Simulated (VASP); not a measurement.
Output of a VASP run:

File OUTCAR:
```
 ion  position               nearest neighbor table
   1  0.843  0.843  0.804-   3 2.67   3 2.67   4 2.67   5 2.71   5 2.71   6 2.73   6 2.73   5 2.74
                             2 3.02
   2  0.157  0.157  0.196-   4 2.67   4 2.67   3 2.67   6 2.71   6 2.71   5 2.73   5 2.73   6 2.74
                             1 3.02
   3  0.140  0.140  0.528-   4 2.43   1 2.67   1 2.67   2 2.67   4 2.88   4 2.88
   4  0.860  0.860  0.472-   3 2.43   2 2.67   2 2.67   1 2.67   3 2.88   3 2.88
   5  0.594  0.594  0.894-   1 2.71   1 2.71   2 2.73   2 2.73   1 2.74
   6  0.406  0.406  0.106-   2 2.71   2 2.71   1 2.73   1 2.73   2 2.74
  LATTYP: Found a base centered monoclinic cell.
 ALAT       =     9.3675000000
 B/A-ratio  =     0.3650824660
 C/A-ratio  =     0.8327269729
 COS(beta)  =    -0.4967028102
 Subroutine PRICEL returns:
 Original cell was already a primitive cell.
 Subroutine GETGRP returns: Found  4 space group operations
The static configuration has the point symmetry C_2h.
The dynamic configuration has the point symmetry C_2h.
 Subroutine INISYM returns: Found  4 space group operations
 Subroutine IBZKPT returns following result:
 Found     14 irreducible k-points:

 Following reciprocal coordinates:
            Coordinates               Weight
  0.000000  0.000000  0.000000      1.000000
  0.250000  0.000000 -0.000000      4.000000
  0.500000  0.000000 -0.000000      2.000000
  0.250000  0.250000 -0.000000      2.000000
  0.500000  0.250000 -0.000000      4.000000
 -0.250000  0.250000  0.000000      2.000000
  0.500000  0.500000 -0.000000      1.000000
  0.000000  0.000000  0.500000      1.000000
  0.250000  0.000000  0.500000      4.000000
  0.500000  0.000000  0.500000      2.000000
  0.250000  0.250000  0.500000      2.000000
  0.500000  0.250000  0.500000      4.000000
 -0.250000  0.250000  0.500000      2.000000
  0.500000  0.500000  0.500000      1.000000
   k-points           NKPTS =     14   k-points in BZ     NKDIM =     14   number of bands    NBANDS=     25
   number of dos      NEDOS =    301   number of ions     NIONS =      6
   total plane-waves  NPLWV =  37632
   dimension x,y,z NGX =    28 NGY =   28 NGZ =   48
   dimension x,y,z NGXF=    56 NGYF=   56 NGZF=   96
   ions per type =               2   4
   PREC   = accura    normal or accurate (medium, high low for compatibility)
   ISTART =      0    job   : 0-new  1-cont  2-samecut
   ICHARG =      2    charge: 1-file 2-atom 10-const
   ISPIN  =      1    spin polarized calculation?
   LNONCOLLINEAR =      F non collinear calculations
   LSORBIT =      F    spin-orbit coupling
   INIWAV =      1    electr: 0-lowe 1-rand  2-diag
   ENCUT  =  300.0 eV  22.05 Ry    4.70 a.u.   7.04  7.04 11.02*2*pi/ulx,y,z
   NELM   =    100;   NELMIN=  2; NELMDL= -5     # of ELM steps
   EDIFF  = 0.1E-05   stopping-criterion for ELM
   LREAL  =      F    real-space projection
   NLSPLINE    = F    spline interpolate recip. space projectors
   LMAXMIX     =    6 max onsite mixed and CHGCAR
   VOSKOWN=      0    Vosko Wilk Nusair interpolation
   EDIFFG = -.1E-01   stopping-criterion for IOM
   NSW    =     50    number of steps for IOM
   NBLOCK =      1;   KBLOCK =     50    inner block; outer block
   IBRION =      2    ionic relax: 0-MD 1-quasi-New 2-CG
   NFREE  =      1    steps in history (QN), initial steepest desc. (CG)
   ISIF   =      3    stress and relaxation
   ISYM   =      2    0-nonsym 1-usesym 2-fastsym
   TEIN   =    0.0    initial temperature
   TEBEG  =    0.0;   TEEND  =   0.0 temperature during run
   SMASS  =  -3.00    Nose mass-parameter (am)
   PSTRESS=    0.0 pullay stress
   NELECT =      42.0000    total number of electrons
   EFERMI =   0.00;   METHOD = LEGACY
   ISMEAR =    -1;   SIGMA  =   0.10  broadening in eV -4-tet -1-fermi 0-gaus
   IALGO  =     38    algorithm
   LDIAG  =      T    sub-space diagonalisation (order eigenvalues)
   IMIX   =      4    mixing-type and parameters
     AMIX     =   0.40;   BMIX     =  1.00
     AMIX_MAG =   1.60;   BMIX_MAG =  1.00
     AMIN     =   0.10
   GGA     = PS    functional components
...
```

File OSZICAR:
```
...
DAV:   4    -0.486689469804E+02    0.24425E-04   -0.20170E-04   901   0.739E-02    0.372E-02
DAV:   5    -0.486689439475E+02    0.30329E-05   -0.15300E-05   878   0.182E-02    0.197E-02
DAV:   6    -0.486689435043E+02    0.44321E-06   -0.17232E-06   536   0.715E-03
   4 F= -.48668944E+02 E0= -.48658580E+02  d E =-.673376E-02
       N       E                     dE             d eps       ncg     rms          rms(c)
DAV:   1    -0.486701875920E+02   -0.12436E-02   -0.10818E-01   704   0.209E+00    0.156E-01
DAV:   2    -0.486699897946E+02    0.19780E-03   -0.50770E-03   900   0.431E-01    0.813E-02
DAV:   3    -0.486698066408E+02    0.18315E-03   -0.49889E-04   908   0.119E-01    0.294E-02
DAV:   4    -0.486698003261E+02    0.63147E-05   -0.56947E-05   901   0.386E-02    0.197E-02
DAV:   5    -0.486697994460E+02    0.88011E-06   -0.42473E-06   810   0.952E-03
   5 F= -.48669799E+02 E0= -.48658990E+02  d E =-.758970E-02
       N       E                     dE             d eps       ncg     rms          rms(c)
DAV:   1    -0.486706301874E+02   -0.82986E-03   -0.12115E-01   700   0.236E+00    0.150E-01
DAV:   2    -0.486706108685E+02    0.19319E-04   -0.68896E-03   835   0.572E-01    0.773E-02
DAV:   3    -0.486704163605E+02    0.19451E-03   -0.43109E-04   893   0.128E-01    0.264E-02
DAV:   4    -0.486704046577E+02    0.11703E-04   -0.67204E-05   942   0.444E-02    0.170E-02
DAV:   5    -0.486704042870E+02    0.37063E-06   -0.51757E-06   824   0.121E-02
   6 F= -.48670404E+02 E0= -.48659839E+02  d E =-.604841E-03
       N       E                     dE             d eps       ncg     rms          rms(c)
DAV:   1    -0.486704042754E+02    0.38226E-06   -0.67282E-05   714   0.560E-02    0.351E-03
DAV:   2    -0.486704042991E+02   -0.23734E-07   -0.39974E-06   832   0.137E-02
   7 F= -.48670404E+02 E0= -.48659845E+02  d E =-.604853E-03
       N       E                     dE             d eps       ncg     rms          rms(c)
DAV:   1    -0.486705646851E+02   -0.16041E-03   -0.92010E-03   702   0.579E-01    0.437E-02
DAV:   2    -0.486705638709E+02    0.81429E-06   -0.45100E-04   916   0.119E-01    0.217E-02
DAV:   3    -0.486705512184E+02    0.12652E-04   -0.28926E-05   894   0.283E-02    0.790E-03
DAV:   4    -0.486705504263E+02    0.79209E-06   -0.35675E-06   811   0.965E-03
   8 F= -.48670550E+02 E0= -.48660047E+02  d E =-.146127E-03
       N       E                     dE             d eps       ncg     rms          rms(c)
DAV:   1    -0.486705769059E+02   -0.25687E-04   -0.29813E-03   702   0.330E-01    0.250E-02
DAV:   2    -0.486705765024E+02    0.40346E-06   -0.14548E-04   917   0.674E-02    0.124E-02
DAV:   3    -0.486705723378E+02    0.41646E-05   -0.94228E-06   870   0.161E-02    0.481E-03
DAV:   4    -0.486705720506E+02    0.28721E-06   -0.10451E-06   401   0.562E-03
   9 F= -.48670572E+02 E0= -.48660099E+02  d E =-.167751E-03
       N       E                     dE             d eps       ncg     rms          rms(c)
DAV:   1    -0.486706053673E+02   -0.33030E-04   -0.77730E-03   700   0.647E-01    0.484E-02
DAV:   2    -0.486706069005E+02   -0.15332E-05   -0.50668E-04   736   0.163E-01    0.200E-02
DAV:   3    -0.486705999414E+02    0.69591E-05   -0.24624E-05   948   0.328E-02    0.633E-03
DAV:   4    -0.486705992948E+02    0.64661E-06   -0.35090E-06   737   0.900E-03
  10 F= -.48670599E+02 E0= -.48660125E+02  d E =-.272442E-04
```

### OUTCAR
```
------------------------ aborting loop because EDIFF is reached ----------------------------------------
  FORCE on cell =-STRESS in cart. coord.  units (eV):
  Direction    XX          YY          ZZ          XY          YZ          ZX
  --------------------------------------------------------------------------------------
  Total        0.0211884      0.0033811      0.0283907      0.0000000      0.0000000      0.0081993
  in kB        0.3199223      0.0510513      0.4286681      0.0000000      0.0000000      0.1238010
  external PRESSURE =       0.2665472 kB  Pullay stress =       0.0000000 kB
  volume of cell :      106.11
      direct lattice vectors                 reciprocal lattice vectors
     4.659609699 -1.689086643  0.006856944     0.107215066 -0.296017970  0.061198974
     4.659609699  1.689086643  0.006856944     0.107215066  0.296017970  0.061198974
    -3.844652696  0.000000000  6.735483680    -0.000218297  0.000000000  0.148342832
  FREE ENERGIE OF THE ION-ELECTRON SYSTEM (eV)
  ---------------------------------------------------
  free  energy   TOTEN  =       -48.6705992948 eV

  energy  without entropy=      -48.6496505500  energy(sigma->0) =      -48.66012492

 reached required accuracy - stopping structural energy minimisation
```
(Selected blocks of OUTCAR.)

**POSCAR**
```
TaAs2
1
    4.6837500000    -1.7099550000     0.0000000000
    4.6837500000     1.7099550000     0.0000000000
   -3.8745650000     0.0000000000     6.7702760000
Ta As
2 4
Direct
  0.8425100000   0.8425100000   0.8038400000
  0.1574900000   0.1574900000   0.1961600000
  0.1397500000   0.1397500000   0.5278400000
  0.8602500000   0.8602500000   0.4721600000
  0.5943500000   0.5943500000   0.8940800000
  0.4056500000   0.4056500000   0.1059200000
```

Task: Reconstruct the remaining input files.

Result: Several could match; the one computed here: the input of the run itself, PBEsol GGA, plane waves, VASP's PBE PAW potentials (set 64).

**INCAR**
```
SYSTEM = TaAs2
PREC = Accurate
ENCUT = 300
EDIFF = 1E-6
NELM = 100
ALGO = Normal
LREAL = .FALSE.
LASPH = .TRUE.
ISMEAR = -1
SIGMA = 0.1
GGA = PS
LMAXMIX = 6
LWAVE = .FALSE.
LCHARG = .FALSE.
ISIF = 3
IBRION = 2
NSW = 50
EDIFFG = -0.01
```

**KPOINTS**
```
Automatic mesh
0
Gamma
4 4 2
0 0 0
```

POTCAR, in this order: Ta_pv As (PBE.64 set). Program: vasp_std.

At this cut-off the stress carries a Pulay error, which pulls relaxed volumes low. Energy and stress use the plane-wave basis of the starting cell.

The structure comes from a computed database's TaAs2 entry; how it stands against other phases isn't given here. This run relaxes it. Symmetry was kept, so distortions that lower it aren't found. The k-mesh is coarse (spacing up to 0.50 per Å, 2π included), so the numbers may not be converged in it. The run is one of a series of settings (EDIFFG = -0.01, IBRION = 2, ISIF = 3, NSW = 50 against the base run), some of them coarse on purpose.
